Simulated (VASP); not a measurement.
Method: PBE GGA, VASP's PBE PAW potentials (set 64) (plane waves; VASP).

The input files of a VASP run:

File KPOINTS:
```
k-points along high-symmetry lines
15
Line-mode
Reciprocal
  0.000000   0.000000   0.000000 ! GAMMA
 -0.500000  -0.500000   0.000000 ! X

 -0.500000  -0.500000   0.000000 ! X
 -0.375000  -0.375000   0.250000 ! U

 -0.375000  -0.000000   0.375000 ! K
  0.000000   0.000000   0.000000 ! GAMMA

  0.000000   0.000000   0.000000 ! GAMMA
 -0.000000  -0.000000   0.500000 ! L

 -0.000000  -0.000000   0.500000 ! L
 -0.500000  -0.250000   0.250000 ! W

 -0.500000  -0.250000   0.250000 ! W
 -0.500000  -0.500000   0.000000 ! X
```

File POSCAR:
```
InAs
1
    0.0000000000     3.0945267077     3.0945267077
    3.0945267077     0.0000000000     3.0945267077
    3.0945267077     3.0945267077     0.0000000000
In As
1 1
Direct
  0.0000000000   0.0000000000   0.0000000000
  0.2500000000   0.2500000000   0.2500000000
```

**INCAR**
```
ALGO = Normal
EDIFF = 1E-6
ENCUT = 520
GGA = PE
ICHARG = 11
ISMEAR = 0
LASPH = .TRUE.
LCHARG = .FALSE.
LMAXMIX = 4
LREAL = .FALSE.
LWAVE = .FALSE.
NELM = 100
PREC = Accurate
SIGMA = 0.05
SYSTEM = InAs
```

POTCAR, in this order: In_d As (PBE.64 set). Program: vasp_std. Read from the step before: CHGCAR.

The resulting files:

OSZICAR:
```
       N       E                     dE             d eps       ncg     rms          rms(c)
DAV:   1     0.113280688271E+03    0.11328E+03   -0.84493E+03  2340   0.145E+03
DAV:   2     0.206030877325E+01   -0.11122E+03   -0.10782E+03  2430   0.323E+02
DAV:   3    -0.631475939277E+01   -0.83751E+01   -0.81972E+01  3050   0.912E+01
DAV:   4    -0.654996973792E+01   -0.23521E+00   -0.23426E+00  2688   0.170E+01
DAV:   5    -0.656001971747E+01   -0.10050E-01   -0.10049E-01  3489   0.312E+00
DAV:   6    -0.656025629912E+01   -0.23658E-03   -0.23658E-03  2912   0.417E-01
DAV:   7    -0.656026362406E+01   -0.73249E-05   -0.73254E-05  3508   0.735E-02
DAV:   8    -0.656026369899E+01   -0.74933E-07   -0.74700E-07  1976   0.836E-03
   1 F= -.65602637E+01 E0= -.65586951E+01  d E =-.313715E-02
```

File OUTCAR:
```
 val. band max:        3.8330051338   @ k =   0.0000   0.0000   0.0000

 cond. band min:       4.0450133900   @ k =   0.0000   0.0000   0.0357



 k-point     1 :       0.0000    0.0000    0.0000
  band No.  band energies     occupation
      1     -10.4362      2.00000
      2     -10.4362      2.00000
      3     -10.4362      2.00000
      4     -10.3370      2.00000
      5     -10.3370      2.00000
      6      -7.6012      2.00000
      7       3.2832      2.00000
      8       3.8330      1.46975
      9       3.8330      1.46975
     10       3.8330      1.46975
     11       7.7029      0.00000
     12       7.7029      0.00000
     13       7.7029      0.00000

 k-point     2 :      -0.0357   -0.0357    0.0000
  band No.  band energies     occupation
      1     -10.4383      2.00000
      2     -10.4354      2.00000
      3     -10.4354      2.00000
      4     -10.3372      2.00000
      5     -10.3367      2.00000
      6      -7.5855      2.00000
      7       2.9820      2.00000
      8       3.7871      1.94592
      9       3.7871      1.94592
     10       4.1352      0.00000
     11       7.6331      0.00000
     12       7.7671      0.00000
     13       7.7671      0.00000

 k-point     3 :      -0.0714   -0.0714    0.0000
  band No.  band energies     occupation
      1     -10.4445      2.00000
      2     -10.4331      2.00000
      3     -10.4331      2.00000
      4     -10.3380      2.00000
      5     -10.3360      2.00000
      6      -7.5387      2.00000
      7       2.5136      2.00000
      8       3.6590      2.00000
      9       3.6590      2.00000
     10       4.6039      0.00000
     11       7.4482      0.00000
     12       7.9498      0.00000
     13       7.9498      0.00000

 k-point     4 :      -0.1071   -0.1071    0.0000
  band No.  band energies     occupation
      1     -10.4542      2.00000
      2     -10.4294      2.00000
      3     -10.4294      2.00000
      4     -10.3394      2.00000
...
```

The band edges at the top of OUTCAR don't bound a gap: bands 8 to 10 meet at Γ and are partly filled there, so PBE makes InAs gapless, though the real crystal is a semiconductor with a small gap. The density is held fixed in this step, so its total energy and stress have no physical meaning. Unless said otherwise, spin-orbit coupling is left out, though it shifts the bands of the heavy elements here.

The compound is InAs in the zinc blende structure. It was relaxed first, which changed the volume by +7 %.
